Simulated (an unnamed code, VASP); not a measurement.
**Ta9Te7Se11 (TaSe1.2Te0.8, 1T polymorph) in two plane-wave programs**

Aim: how closely do two programs agree when they are given the same cell, functional and k mesh? The cell is invented: As first built, before any earlier steps moved the atoms or strained the cell (in the runner's words): 3x3x1 conventional cells of the TaSe2 type (27 atoms: 11 Se, 7 Te, 9 Ta); Se/Te share their sites, the best of 600 random draws by like-pair counts in two shells; start lattice of TaSe2; atoms moved at random by 0.02 A. It may not be a known or stable phase. Of the first pair: The structure shown is the start of the unnamed-code relaxation below; VASP solves that cell, so the two are compared at the walk's first step.

Method: plane waves, with VASP 6.6.1 beside it; PBE with D3(BJ), in the unnamed code.

## 1. Set-up

The cell holds 27 atoms: 11 Se, 7 Te and 9 Ta. Cell: a = 10.530 Å, b = 10.530 Å, c = 6.600 Å, α = 90.0°, β = 90.0°, γ = 120.0°. It derives from TaSe2 (TaSe2 type, space group 164), repeated 3×3×1. As first built, before any earlier steps moved the atoms or strained the cell (in the runner's words): 3x3x1 conventional cells of the TaSe2 type (27 atoms: 11 Se, 7 Te, 9 Ta); Se/Te share their sites, the best of 600 random draws by like-pair counts in two shells; start lattice of TaSe2; atoms moved at random by 0.02 A.

## 2. The unnamed code: relaxation, PBE with D3(BJ)

The unnamed code runs on its default PAW (the set named soft_2) files.

The two programs are compared at the cell with which this relaxation starts, whose forces are those of its first step.

File input.yaml:

```yaml
crystal:
  lattice:
    - [10.52954, 0.0, 0.0]
    - [-5.26477, 9.11885, 0.0]
    - [0.0, 0.0, 6.5996]
  atoms:
    - { symbol: Se, position: [0.11151, 0.55571, 0.24563] }
    - { symbol: Se, position: [0.22254, 0.77402, 0.75015] }
    - { symbol: Se, position: [0.10788, 0.88748, 0.2451] }
    - { symbol: Se, position: [0.55744, 0.11336, 0.75102] }
    - { symbol: Se, position: [0.44692, 0.22686, 0.2491] }
    - { symbol: Se, position: [0.55351, 0.44618, 0.75382] }
    - { symbol: Se, position: [0.44509, 0.88978, 0.2493] }
    - { symbol: Se, position: [0.8907, 0.11342, 0.75465] }
    - { symbol: Se, position: [0.78026, 0.22358, 0.24417] }
    - { symbol: Se, position: [0.8883, 0.44868, 0.75096] }
    - { symbol: Se, position: [0.77702, 0.89127, 0.25013] }
    - { symbol: Te, position: [0.22344, 0.11404, 0.75195] }
    - { symbol: Te, position: [0.10905, 0.21935, 0.25293] }
    - { symbol: Te, position: [0.2234, 0.44615, 0.74874] }
    - { symbol: Te, position: [0.4436, 0.55177, 0.24478] }
    - { symbol: Te, position: [0.55862, 0.78108, 0.75848] }
    - { symbol: Te, position: [0.77653, 0.55288, 0.248] }
    - { symbol: Te, position: [0.88909, 0.77956, 0.75512] }
    - { symbol: Ta, position: [0.00429, 0.00161, 0.99987] }
    - { symbol: Ta, position: [0.00084, 0.33289, 0.99888] }
    - { symbol: Ta, position: [0.99891, 0.66634, 0.9984] }
    - { symbol: Ta, position: [0.33204, 0.99693, 0.99883] }
    - { symbol: Ta, position: [0.33383, 0.3318, 0.99713] }
    - { symbol: Ta, position: [0.33637, 0.66568, 0.0055] }
    - { symbol: Ta, position: [0.66728, 0.00124, 0.00287] }
    - { symbol: Ta, position: [0.66479, 0.33176, 0.00045] }
    - { symbol: Ta, position: [0.66757, 0.66846, 0.99876] }
kpoints:
  mp_grid: { grid: [3, 3, 4] }
hamiltonian:
  xc: pbe
  dispersion: d3bj
scf:
  occupations: { method: methfessel_paxton, width: 0.15 }
output:
  forces: true
  stress: true
relax:
  f_tol: 0.02
  max_steps: 45
  cell: { stress_tol: 0.1 }
```

Started as:

```console
$ dft run input.yaml --threads 32 --pin off --max-ram 143360MiB --backend cuda --events-out ev --progress --plain --runs-dir out
```

Numbers of over 12 decimals in the logs are rounded to 6 here.

Log:

```text
The last accepted step is kept in <dir> (removed where the run ends without a failure and the disk answers)
Engine: dft, aarch64-unknown-linux-gnu
Pseudopotentials: kind: paw
Pseudopotential: Se, paw, valence charge 16, recommended cutoff 420 eV (normal), Se.paw
Pseudopotential: Te, paw, valence charge 16, recommended cutoff 420 eV (normal), Te.paw
Pseudopotential: Ta, paw, valence charge 13, recommended cutoff 420 eV (normal), Ta.paw
Functional definition: PBE
  parameter kappa = 0.804
  parameter beta = 0.066725
  exchange = pbe_x(kappa = kappa, mu = beta*pi^2/3)
  correlation = pbe_c(beta = beta)
device memory: the entry about to start is reckoned to put 29.4 GiB on a device that reports 182.5 GiB free
GPU FFT provider: cuFFT
GPU libraries: cuBLAS 13.8.1, cuFFT 12.4.0, cuSOLVER 12.3.2
GPU matrix products: emulated (plane waves: as basis.precision tells), large ones in fixed point in workspaces of 1.00 GiB
Crystal: 27 atoms, lattice volume = 633.676 Å³
Basis set: ecut = 420 eV, 12413 PW (Γ), exchange–correlation on 144×144×90 points (8 copies of the dense FFT grid, shifted against one another)
Bands: 243, of which v1, the nominal top of the filled ones, is band 203 counted from 1 (202 counted from 0)
Symmetry: 1 space group operations
Space group: P1 (ITA 1), of the structure as read, at distance tolerance 8.6e-5 Å
k-points: 19 of 36 (time reversal used)
Non-local potential: Se, projectors of the file, l = 0: 2, l = 1: 2, l = 2: 3, l = 3: 1
Non-local potential: Te, projectors of the file, l = 0: 2, l = 1: 2, l = 2: 2, l = 3: 2
Non-local potential: Ta, projectors of the file, l = 0: 3, l = 1: 2, l = 2: 2, l = 3: 1
PAW form: soft (Blöchl's): semilocal exchange-correlation on the pseudo side does not see the compensation charge
PAW one-centre angular grid: Se, 590 points (default); XC on 64 Gauss nodes
PAW one-centre angular grid: Te, 590 points (default); XC on 64 Gauss nodes
PAW one-centre angular grid: Ta, 590 points (default); XC on 64 Gauss nodes
Initial density: superposition of atomic densities (neutral atoms: chi_scale 0, normalization atom), corrected by the library's trained network
Initial wavefunctions: pseudopotential atomic-orbital guess
GPU buffer pool allocated for 233280 grid points (all kernels)
GPU transforms: local potential and band sums: pruned to the plane-wave sphere, on 72×72×45
Functional: x = pbe(κ = 0.804, μ = 0.219515), c = pbe(β = 0.066725)
SCF iter   1: F=—  HF=-198434.469840 eV  |F-HF|=—  |Δ(HF+E_count)|=         —  Δρ=2.55e-3  dr2=4.26e-2  ethr=1.77e-3  ⟨swp⟩=6.0  Hψ=18277  notcnv=0
preconditioner: auto → LDOS  [metal: Δε(μ)=0.009 eV  Ē_g=8.182 eV  σ=0.150 eV  W_gap=0.05  n_scr=166 (ndim 8)  ℏωp=18.2 eV  f_vac=0.054  D(μ)=15.85/eV (n_scr^D=112)  β→1.0]
SCF iter   2: F=—  HF=-198434.474393 eV  |F-HF|=—  |Δ(HF+E_count)|=   4.55e-3  S|Δr|=    0.00e0  Δρ=7.68e-4  dr2=4.60e-3  ethr=1.05e-5  ⟨swp⟩=2.1  Hψ=9168  notcnv=0
SCF iter   3: F=—  HF=-198434.474538 eV  |F-HF|=—  |Δ(HF+E_count)|=   1.45e-4  S|Δr|=    0.00e0  Δρ=2.78e-4  dr2=1.00e-3  ethr=1.13e-6  ⟨swp⟩=2.0  Hψ=7868  notcnv=0
SCF iter   4: F=—  HF=-198434.475042 eV  |F-HF|=—  |Δ(HF+E_count)|=   5.03e-4  S|Δr|=    0.00e0  Δρ=9.12e-5  dr2=6.84e-5  ethr=2.48e-7  ⟨swp⟩=2.0  Hψ=7664  notcnv=0
SCF iter   5: F=—  HF=-198434.475713 eV  |F-HF|=—  |Δ(HF+E_count)|=   6.71e-4  S|Δr|=    0.00e0  Δρ=2.39e-5  dr2=5.94e-6  ethr=1.69e-8  ⟨swp⟩=2.0  Hψ=7769  notcnv=0
SCF iter   6: F=—  HF=-198434.475712 eV  |F-HF|=—  |Δ(HF+E_count)|=   4.71e-7  S|Δr|=    0.00e0  Δρ=6.92e-6  dr2=5.15e-7  ethr=1.47e-9  ⟨swp⟩=2.0  Hψ=6753  notcnv=0
SCF iter   7: F=-198434.475712 eV  HF=-198434.475712 eV  |F-HF|=3.93e-8  |Δ(HF+E_count)|=   2.27e-9  S|Δr|=    0.00e0  Δρ=2.14e-6  dr2=5.50e-8  ethr=2.47e-11  ⟨swp⟩=4.9  Hψ=15798  notcnv=0
SCF 1 converged in 7 iterations: F = -198434.475712 eV  dr2 = 5.50e-8
  greatest PAW one-centre occupation: 1.000 electrons in one spin orbital (limit 2), on the Se atom at site 5 (counted from 0), in its partial waves of l = 2
relax step   1: F+E_penalty+E_count = -198434.47571220 eV  Δ(F+E_penalty+E_count) = +0.000e0 eV  max|allowed force component| = 4.810e0 eV/Å  Δτ_max = 0.0000 Å  P = +7.984 GPa  Ω = 633.676 Å³  (7 SCF iters, dr2 threshold 1.00e-7 eV, accepted)
[...]
relax step  11: F+E_penalty+E_count = -198439.20361615 eV  Δ(F+E_penalty+E_count) = -2.108e-2 eV  max|allowed force component| = 8.083e-2 eV/Å  Δτ_max = 0.0282 Å  P = -0.013 GPa  Ω = 621.292 Å³  energy of the carried Pulay correction = +2.494e-3 eV  (9 SCF iters, accepted)
[...]
relax step  12: F+E_penalty+E_count = -198439.20606078 eV  Δ(F+E_penalty+E_count) = -2.445e-3 eV  max|allowed force component| = 1.010e-1 eV/Å  Δτ_max = 0.0701 Å  P = +0.020 GPa  Ω = 621.912 Å³  energy of the carried Pulay correction = +2.368e-3 eV  (7 SCF iters, dr2 threshold 4.08e-7 eV, accepted)
[...]
relax step  13: F+E_penalty+E_count = -198439.21001932 eV  Δ(F+E_penalty+E_count) = -3.959e-3 eV  max|allowed force component| = 2.147e-2 eV/Å  Δτ_max = 0.0240 Å  P = +0.046 GPa  Ω = 621.602 Å³  energy of the carried Pulay correction = +2.431e-3 eV  (6 SCF iters, dr2 threshold 6.37e-7 eV, accepted)
[...]
relax step  14: F+E_penalty+E_count = -198439.21028257 eV  Δ(F+E_penalty+E_count) = -2.632e-4 eV  max|allowed force component| = 1.141e-2 eV/Å  Δτ_max = 0.0050 Å  P = +0.011 GPa  Ω = 622.104 Å³  energy of the carried Pulay correction = +2.329e-3 eV  (6 SCF iters, dr2 threshold 2.88e-8 eV, accepted)
[...]
relax step  15: F+E_penalty+E_count = -198439.20839809 eV  Δ(F+E_penalty+E_count) = +1.884e-3 eV  max|allowed force component| = 1.147e-2 eV/Å  Δτ_max = 0.0000 Å  P = +0.007 GPa  Ω = 622.104 Å³  stress off target by 1.42e-2 GPa  SCF on the basis re-selected at this cell (its energy is not comparable with the rows above)  (6 SCF iters)
basis re-selected at this cell: Δ(F+E_penalty+E_count) = +1.884e-3 eV, ΔP = -0.004 GPa vs the last step (what re-selecting the basis moved, of the pressure what is left beyond the Pulay correction that the steps carried, after the strain that the cell walked since its last selection, with what the two solves' SCF thresholds leave and, on support functions, any second-order correction that the steps lacked; it is no m [...]
SCF converged after 6 iterations
Stability not checked: this state was not tested for a lower state beside it, because cold or Methfessel-Paxton smearing, or corrected tetrahedra, fill the levels in a way that the test cannot read (fill_not_monotonic; see scf.lower_state_search)
Free energy (F): -198439.208398 eV
Harris-Foulkes:  -198439.208398 eV  (|F-HF|=1.46e-10)
Internal energy: -198439.219188 eV  (E = F + TS)
E sigma→0 (E₀):  -198439.211096 eV
Entropy (-TS):   0.010790 eV (0.400 meV/atom)
Fermi energy:    12.288054 eV
--- Per-component energies (eV) ---
  E_band       = -6767.333114
  E_kinetic    = 5877.609762
  E_local      = -41340.973476  (includes V_loc(G=0)·N_el)
  E_nonlocal   = -8592.014839
  E_hartree    = 21110.539184
  E_xc         = -3992.744923
  E_vxc        = -3659.641334  (∫ρ·V_xc dr)
  E_paw        = -129233.188857  (= ΣΔE_a)
  E_vpaw       = -1273.384852  (= ΣTr[D̂ρ^β])
  E_aug_tail   = -0.006484  (compensation charges beyond the density's cutoff)
  E_ewald      = -42255.295317
  E_disp       = -13.144239  (pairwise vdW)
  E_smearing   = 0.010790  (= −TS)
  E_closure    = -0.000000  (closes the sum)
  Σ components = -198439.208398   (vs F -198439.208398, Δ=0.00e0)
--- Forces (eV/Å), atoms counted from 1 ---
  atom   1  Se     0.00147708     0.00200384    -0.00009032
  atom   2  Se    -0.00030060    -0.00034660     0.00202934
  atom   3  Se     0.00071548    -0.00114373     0.00217829
  atom   4  Se    -0.00233107     0.00289081     0.00210268
  atom   5  Se     0.00262951    -0.00222419    -0.00240043
  atom   6  Se     0.00293581     0.00162712     0.00436261
  atom   7  Se    -0.00167664     0.00130139    -0.00043769
  atom   8  Se    -0.00159288     0.00351798    -0.00180818
  atom   9  Se    -0.00213688     0.00049627    -0.00026816
  atom  10  Se     0.00159493    -0.00298240     0.00122963
  atom  11  Se    -0.00462374    -0.00187835    -0.00057344
  atom  12  Te     0.00144555    -0.00090519     0.00454402
  atom  13  Te     0.00005714    -0.00162917    -0.00127225
  atom  14  Te    -0.00135472     0.00051049    -0.00062544
  atom  15  Te     0.00226441     0.00458889    -0.00219943
  atom  16  Te    -0.00053544     0.00129328    -0.00096124
  atom  17  Te     0.00052499     0.00219334     0.00153773
  atom  18  Te     0.00084028    -0.00339939    -0.00158583
  atom  19  Ta     0.00195295     0.00209838    -0.00042965
  atom  20  Ta     0.00845162    -0.00209617     0.00014414
  atom  21  Ta     0.00152043     0.00330198    -0.00098753
  atom  22  Ta    -0.00031080     0.00259866     0.00069409
  atom  23  Ta    -0.00622982    -0.00396855    -0.00483389
  atom  24  Ta    -0.00307025     0.00038725    -0.00012221
  atom  25  Ta     0.00215997     0.00239578     0.00094080
  atom  26  Ta    -0.00698258    -0.01147489    -0.00047548
  atom  27  Ta     0.00257649     0.00084228    -0.00068899
  max |Σ_I F_I| component: 3.17e-6 eV/Å
--- Stress (GPa, compression-positive) ---
        0.001622       0.002070       0.003131
        0.002070       0.012887      -0.002970
        0.003131      -0.002970       0.007456
  P = ⅓ Tr σ = 0.0073 GPa (0.073 kbar)
--- Band table (eV; the first three rows and the last of 19) ---
--- Relaxed structure (14 steps of the walk, 13 accepted, 1 SCFs on fresh bases) ---
  F+E_penalty+E_count = -198439.20839809 eV   max|allowed force component| = 1.147e-2 eV/Å   (the final SCF, on the basis selected at the relaxed cell)
  cell:  # Å, volume = 622.1042 Å³
    - [10.445269, -0.013977, 0.00963892]
    - [-5.234739, 9.288024, 0.013880]
    - [0.00604138, 0.013533, 6.417266]
  atoms:
    [... one line an atom ...]
```

The job ended after 19 s (1 × NVIDIA GB200 with 32 threads of Arm Neoverse V2, shared host; peak memory 1.4 GiB).

(Part 1 of 3 ends here.)

[Lines on the potential files, build, host, timing and source positions are cut from VASP's logs without a mark.]

[Logs are printed without paths, hosts, clocks, repeated set-up lines and the standing remarks that a program may print on its own settings, such as how far it seeks lower states.]

[Hosts, paths, dates, database ids (printed as entryN), source tags and the programs' standing remarks are cut or masked in the printed files.]

[VASP runs that did not converge can be left out without a line of their own.]
